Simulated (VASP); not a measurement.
Consider the following.

```
HfS2
1.0
    1.82424    -3.15968     0.00000
    1.82424     3.15968     0.00000
    0.00000     0.00000     6.55704
Hf S
1 2
Cartesian
  0.00000   0.00000   0.00000
  1.82424   1.05323   1.44212
  1.82424  -1.05323   5.11493
```

All values below come from PBE GGA, VASP's PBE PAW potentials (set 64) (plane waves; VASP). Numerical set-up: 480 eV cut-off, 6×6×4 Γ-centred mesh, Gaussian smearing of 0.050 eV, potentials Hf_pv S.

Without a dispersion term in the relaxation, distances and binding between the weakly bound layers, chains or molecules are unreliable, and so is what depends on them.

Each relaxation starts from this cell; other phases were not tried.

**Question.** The cell is relaxed at 10 GPa. What happens?

**Answer.** The volume per atom goes from 25.20 to 19.17 Å³ (-23.9 %), and the cell becomes a = 3.5104 Å, b = 3.5104 Å, c = 5.3897 Å, α = 90.00°, β = 90.00°, γ = 120.00°, space group P-3m1. The gap on the mesh goes from 1.25 to 0.24 eV.

**Question.** The cell is relaxed at 30 GPa. What happens?

**Answer.** The volume per atom goes from 25.20 to 16.19 Å³ (-35.7 %), and the cell becomes a = 3.315 Å, b = 3.315 Å, c = 5.104 Å, α = 90.00°, β = 90.00°, γ = 120.00°, space group P-3m1. The gap on the mesh, 1.25 eV at the start, closes.

Failed runs are left out, and for metals the shear rows, which the mesh's noise covers.

The compound is HfS2 in the 1T layered structure.
